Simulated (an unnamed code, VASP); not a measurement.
# Cross-check of GeF2 between VASP and the unnamed code, part 2 of 2

Wanted: the spread between two codes on one cell, functional and k mesh. The cell is taken from a series of runs on this material, whose earlier steps may have relaxed, scaled, displaced or heated it; both programs get it as it stands.

VASP 6.6.1 and the unnamed code.

So far. Step 2 (VASP: single point, PBEsol, pair 1): The run ends at a pressure of 1.86 GPa, with forces up to 5.1 eV/Å.

### 5. VASP: single point, PBEsol, pair 2

Level of this step: PBEsol; plane waves and PAW (Ge_d, F) (VASP).

With cell and atoms fixed, the geometry can't cause a difference; cores, projectors, grids and the points listed under the comparison can.

INCAR

```
SYSTEM = GeF2
PREC = Accurate
ENCUT = 520
EDIFF = 1E-06
NELM = 120
ISMEAR = 0
SIGMA = 0.02
LREAL = .FALSE.
ALGO = Normal
GGA = PS
NBANDS = 34
LORBIT = 11
LWAVE = .FALSE.
LCHARG = .FALSE.
ISIF = 2
LDIPOL = .TRUE.
IDIPOL = 3
DIPOL = 0.5 0.5 0.362
LVHAR = .TRUE.
LASPH = .TRUE.
GGA_COMPAT = .FALSE.
EFERMI = MIDGAP
NELMDL = -8
KPAR = 2
```

POSCAR

```
GeF2
1.0
    3.5372703465      0.0000000000      0.0000000000
    0.0000000000      6.1267319602      0.0000000000
    0.0000000000      0.0000000000     27.6000000000
Ge F
2 4
Direct
    0.0056334236      0.0000000000      0.3623188406
    0.4943665764      0.5000000000      0.3623188406
    0.0113081546      0.3333333333      0.3974714678
    0.4886918454      0.8333333333      0.3974714678
    0.4886918454      0.1666666667      0.3271662135
    0.0113081546      0.6666666667      0.3271662135
```

KPOINTS

```
Automatic mesh
0
Gamma
6 4 1
0 0 0
```

PAW data sets: Ge_d and F (PBE family, release 64).

The run is started by

```
$ mpirun -np 2 vasp_std
```

Numbers of over 12 decimals in the logs are rounded to 6 here.

Log:

```text
[banner, memory and clock lines left out]
running    2 mpi-ranks, on    1 nodes
[...]
[... a notice as in an earlier step ...]

 LDA part: xc-table for (Slater+PW92), standard interpolation
 POSCAR, INCAR and KPOINTS ok, starting setup
[...]
entering main loop
       N       E                     dE             d eps       ncg     rms          rms(c)
DAV:   1     0.576374094218E+03    0.57637E+03   -0.24645E+04  1016   0.156E+03
DAV:   2     0.910566129986E+02   -0.48532E+03   -0.47477E+03  1236   0.353E+02
DAV:   3    -0.259373068011E+02   -0.11699E+03   -0.11459E+03  1080   0.187E+02
DAV:   4    -0.314155998875E+02   -0.54783E+01   -0.54631E+01  1106   0.491E+01
[...]
DAV:  22    -0.286341197157E+02   -0.60044E-05   -0.15226E-07   666   0.209E-03    0.118E-04
DAV:  23    -0.286341217001E+02   -0.19843E-05   -0.49156E-08   666   0.131E-03    0.156E-04
DAV:  24    -0.286341225102E+02   -0.81008E-06   -0.19663E-08   616   0.857E-04
   1 F= -.28634123E+02 E0= -.28634123E+02  d E =0.000000E+00
```

OUTCAR, selected parts (step 5):

```text
  Total        0.0668624     -0.0189697     -0.1319518      0.0000000      0.0232784      0.0000000
  in kB        0.1790963     -0.0508119     -0.3534433      0.0000000      0.0623531      0.0000000
  external PRESSURE =      -0.0750530 kB  Pullay stress =       0.0000000 kB

 POSITION                                       TOTAL-FORCE (eV/Angst)
 -----------------------------------------------------------------------------------
      0.01993      0.00000     10.00000         0.205631      0.000000      0.000000
      1.74871      3.06337     10.00000        -0.205631      0.000000      0.000000
      0.04000      2.04224     10.97021         0.109094      0.006023      0.017166
      1.72864      5.10561     10.97021        -0.109094      0.006023      0.017166
      1.72864      1.02112      9.02979        -0.109094     -0.006023     -0.017166
      0.04000      4.08449      9.02979         0.109094     -0.006023     -0.017166
 -----------------------------------------------------------------------------------
    total drift:                               -0.000000     -0.000006      0.000360

  FREE ENERGIE OF THE ION-ELECTRON SYSTEM (eV)
  ---------------------------------------------------
  free  energy   TOTEN  =       -28.6341225102 eV

  energy  without entropy=      -28.6341225102  energy(sigma->0) =      -28.63412251

[... 2 parts as in an earlier step ...]

[... 1 further part left out ...]
[key lines of the parts left out:]
E-fermi :  -4.2214
```

The run ends at a pressure of -0.01 GPa, with forces up to 0.21 eV/Å.

### 6. The unnamed code: single point, PBEsol, pair 2

The same cell, functional, mesh and smearing now go to the unnamed code, which takes its cutoff from its data sets.

The cell is taken from a series of runs on this material, whose earlier steps may have relaxed, scaled, displaced or heated it; both programs get it as it stands.

input.yaml

```yaml
crystal:
  lattice:
    - [3.5372703465, 0.0, 0.0]
    - [0.0, 6.1267319602, 0.0]
    - [0.0, 0.0, 27.6]
  atoms:
    - { symbol: Ge, position: [0.0056334236, 0.0, 0.3623188406] }
    - { symbol: Ge, position: [0.4943665764, 0.5, 0.3623188406] }
    - { symbol: F, position: [0.0113081546, 0.3333333333, 0.3974714677] }
    - { symbol: F, position: [0.4886918454, 0.8333333333, 0.3974714677] }
    - { symbol: F, position: [0.4886918454, 0.1666666667, 0.3271662134] }
    - { symbol: F, position: [1.0113081546, 0.6666666667, 0.3271662134] }
  periodic: [true, true, false]
kpoints:
  mp_grid: { grid: [6, 4, 1] }
hamiltonian:
  xc: pbesol
scf:
  occupations: { method: gaussian, width: 0.02 }
output:
  forces: true
  stress: true
  eigenvalues: true
```

The run is started by

```
$ dft run input.yaml --threads 8 --pin off --max-ram 14336MiB --backend cpu --events-out ev --progress --plain --runs-dir out
```

Log:

```text
[...]
Crystal: 6 atoms, lattice volume = 598.145 Å³
Basis set: ecut = 420 eV, 11655 PW (Γ), exchange–correlation on 48×90×384 points (8 copies of the dense FFT grid, shifted against one another)
Bands: 34, of which v1, the nominal top of the filled ones, is band 28 counted from 1 (27 counted from 0)
Symmetry: 4 space group operations
[...]
k-points: 12 of 24
[...]
k-point 1: bands = [... 24 lower, -9.6809, -9.6393, -8.4020, -7.1884, -3.8472, -2.9061, -1.4044 (-1.4043°), -0.8761 (-0.8761°), ... 2 higher]
  k-point 2: bands = [... 24 lower, -9.6071, -9.6071, -7.7094, -7.7094, -3.2164, -3.2164, -1.4887, -1.4887, ... 2 higher]
  k-point 11: bands = [... 24 lower, -9.7475, -9.7475, -7.0115, -7.0115, -2.8917, -2.8917, -1.1540, -1.1540, ... 2 higher]
  ° read free of the cell's end (the report's vacuum.weakly_bound_levels)
[key lines of the parts left out:]
SCF converged after 7 iterations
Free energy (F): -11708.489845 eV
Fermi energy:    -5.407399 eV
P = ½ c Tr σ = 0.0343 N/m
```

The job ended after 1.3 s (8 threads of Intel Xeon 6975P-C (Granite Rapids), shared host).

### 7. Side by side

Compared:

```
              quantity  unnamed  VASP  difference
gap on the k mesh (eV)   2.527  2.521      +0.006
```

Forces (eV/Å; atoms numbered as in POSCAR):

```
atom         unnamed x, y, z            VASP x, y, z
 Ge1     0.221, 0.000, 0.000     0.206, 0.000, 0.000
 Ge2    -0.221, 0.000, 0.000    -0.206, 0.000, 0.000
  F3     0.116, 0.007, 0.005     0.109, 0.006, 0.017
  F4    -0.116, 0.007, 0.005    -0.109, 0.006, 0.017
  F5  -0.116, -0.007, -0.005  -0.109, -0.006, -0.017
  F6   0.116, -0.007, -0.005   0.109, -0.006, -0.017
```

The forces differ by 8.3 meV/Å r.m.s., which is 9.6 % of the r.m.s. force of 0.086 eV/Å (both taken over all components). A gap on the mesh is an upper bound, since the band edges may lie between its points. Where the cell holds vacuum, a pressure given here is an average over it and none of the material.

### 8. The unnamed code: single point, PBEsol, pair 3

A single point takes one fixed geometry, so differences don't come from the geometry; what else differs is listed under the comparison.

The cell is taken from a series of runs on this material, whose earlier steps may have relaxed, scaled, displaced or heated it; both programs get it as it stands.

input.yaml, the sections that differ from step 6:

```yaml
crystal:
  lattice:
    - [3.5372703465, 0.0, 0.0]
    - [0.0, 6.1267319602, 0.0]
    - [0.0, 0.0, 27.6]
  atoms:
    - { symbol: Ge, position: [0.0112668472, 0.0, 0.3623188406] }
    - { symbol: Ge, position: [0.4887331528, 0.5, 0.3623188406] }
    - { symbol: F, position: [0.0226163092, 0.3333333333, 0.3974714677] }
    - { symbol: F, position: [0.4773836908, 0.8333333333, 0.3974714677] }
    - { symbol: F, position: [0.4773836908, 0.1666666667, 0.3271662134] }
    - { symbol: F, position: [1.0226163092, 0.6666666667, 0.3271662134] }
  periodic: [true, true, false]
# kpoints, hamiltonian, scf, output: as in step 6
```

Log:

```text
[...]
Crystal: 6 atoms, lattice volume = 598.145 Å³
Basis set: ecut = 420 eV, 11655 PW (Γ), exchange–correlation on 48×90×384 points (8 copies of the dense FFT grid, shifted against one another)
Bands: 34, of which v1, the nominal top of the filled ones, is band 28 counted from 1 (27 counted from 0)
Symmetry: 4 space group operations
[...]
k-points: 12 of 24
[...]
k-point 1: bands = [... 24 lower, -9.6895, -9.6502, -8.4085, -7.1881, -3.8132, -2.8527, -1.3956 (-1.3956°), -0.8468 (-0.8468°), ... 2 higher]
  k-point 2: bands = [... 24 lower, -9.6183, -9.6183, -7.7138, -7.7138, -3.1710, -3.1710, -1.4680, -1.4680, ... 2 higher]
  k-point 11: bands = [... 24 lower, -9.7454, -9.7454, -7.0044, -7.0044, -2.8617, -2.8617, -1.1191, -1.1191, ... 2 higher]
  ° read free of the cell's end (the report's vacuum.weakly_bound_levels)
[key lines of the parts left out:]
SCF converged after 7 iterations
Free energy (F): -11708.529634 eV
Fermi energy:    -5.383763 eV
P = ½ c Tr σ = 0.1377 N/m
```

Wall time 1.3 s (8 threads of Intel Xeon 6975P-C (Granite Rapids), shared host).

### 9. VASP: single point, PBEsol, pair 3

The same cell, functional, mesh and smearing now go to VASP, with its own data sets.

INCAR is that of step 5.

POSCAR

```
GeF2
1.0
    3.5372703465      0.0000000000      0.0000000000
    0.0000000000      6.1267319602      0.0000000000
    0.0000000000      0.0000000000     27.6000000000
Ge F
2 4
Direct
    0.0112668472      0.0000000000      0.3623188406
    0.4887331528      0.5000000000      0.3623188406
    0.0226163092      0.3333333333      0.3974714678
    0.4773836908      0.8333333333      0.3974714678
    0.4773836908      0.1666666667      0.3271662135
    0.0226163092      0.6666666667      0.3271662135
```

KPOINTS is that of step 5.

The run is started by

```
$ mpirun -np 2 vasp_std
```

Log:

```text
[... set-up lines as in an earlier step ...]
 entering main loop
       N       E                     dE             d eps       ncg     rms          rms(c)
DAV:   1     0.576516589052E+03    0.57652E+03   -0.24646E+04  1016   0.156E+03
DAV:   2     0.878832982964E+02   -0.48863E+03   -0.47796E+03  1264   0.353E+02
DAV:   3    -0.266313618706E+02   -0.11451E+03   -0.11361E+03  1052   0.187E+02
DAV:   4    -0.314324165574E+02   -0.48011E+01   -0.47883E+01  1110   0.483E+01
[...]
DAV:  23    -0.286711987251E+02   -0.34546E-05   -0.98020E-08   664   0.187E-03    0.144E-04
DAV:  24    -0.286711997827E+02   -0.10576E-05   -0.31814E-08   648   0.196E-03    0.586E-05
DAV:  25    -0.286712003653E+02   -0.58268E-06   -0.19885E-08   652   0.946E-04
   1 F= -.28671200E+02 E0= -.28671200E+02  d E =0.000000E+00
```

OUTCAR, selected parts (step 9):

```text
  Total        0.3470681     -0.0055194     -0.0662099      0.0000000      0.0895631      0.0000000
  in kB        0.9296491     -0.0147841     -0.1773485      0.0000000      0.2399018      0.0000000
  external PRESSURE =       0.2458388 kB  Pullay stress =       0.0000000 kB

 POSITION                                       TOTAL-FORCE (eV/Angst)
 -----------------------------------------------------------------------------------
      0.03985      0.00000     10.00000         0.380891      0.000000      0.000000
      1.72878      3.06337     10.00000        -0.380891      0.000000      0.000000
      0.08000      2.04224     10.97021         0.202815      0.023140      0.034228
      1.68864      5.10561     10.97021        -0.202815      0.023140      0.034228
      1.68864      1.02112      9.02979        -0.202815     -0.023140     -0.034228
      0.08000      4.08449      9.02979         0.202815     -0.023140     -0.034228
 -----------------------------------------------------------------------------------
    total drift:                               -0.000000     -0.000003      0.000320

  FREE ENERGIE OF THE ION-ELECTRON SYSTEM (eV)
  ---------------------------------------------------
  free  energy   TOTEN  =       -28.6712003653 eV

  energy  without entropy=      -28.6712003653  energy(sigma->0) =      -28.67120037

[... 2 parts as in an earlier step ...]

[... 1 further part left out ...]
[key lines of the parts left out:]
E-fermi :  -4.1988
```

The run ends at a pressure of 0.02 GPa, with forces up to 0.38 eV/Å.

### 10. Differences

Compared:

```
              quantity  unnamed  VASP  difference
gap on the k mesh (eV)   2.543  2.536      +0.006
```

Forces (eV/Å; atoms numbered as in POSCAR):

```
atom         unnamed x, y, z            VASP x, y, z
 Ge1     0.415, 0.000, 0.000     0.381, 0.000, 0.000
 Ge2    -0.415, 0.000, 0.000    -0.381, 0.000, 0.000
  F3     0.218, 0.025, 0.021     0.203, 0.023, 0.034
  F4    -0.218, 0.025, 0.021    -0.203, 0.023, 0.034
  F5  -0.218, -0.025, -0.021  -0.203, -0.023, -0.034
  F6   0.218, -0.025, -0.021   0.203, -0.023, -0.034
```

The forces differ by 15 meV/Å r.m.s., which is 9.3 % of the r.m.s. force of 0.160 eV/Å (both taken over all components). A gap on the mesh is an upper bound, since the band edges may lie between its points. Where the cell holds vacuum, a pressure given here is an average over it and none of the material.

### 11. Summary of results

| Quantity | Value |
| --- | --- |
| r.m.s. force difference (single point, PBEsol, pair 1) | 1.8 % of the r.m.s. force |
| r.m.s. force difference (single point, PBEsol, pair 2) | 8.3 meV/Å |
| r.m.s. force difference (single point, PBEsol, pair 3) | 15 meV/Å |

**Reading.** The r.m.s. force difference is 15 meV/Å (single point, PBEsol, pair 3), beyond the 12 meV/Å picked in this series as the mark of a large difference. What causes the difference of the single point, PBEsol, pair 3 pair stays open here. 2 further pairs of this series are not shown here. How closely two codes agree says nothing of how well the functional describes the real material.

[Lines on the potential files, build, host, timing and source positions are cut from VASP's logs without a mark.]

[Logs are printed without paths, hosts, clocks, repeated set-up lines and the standing remarks that a program may print on its own settings, such as how far it seeks lower states.]

[Hosts, paths, dates, database ids (printed as entryN), source tags and the programs' standing remarks are cut or masked in the printed files.]

[VASP runs that did not converge can be left out without a line of their own.]
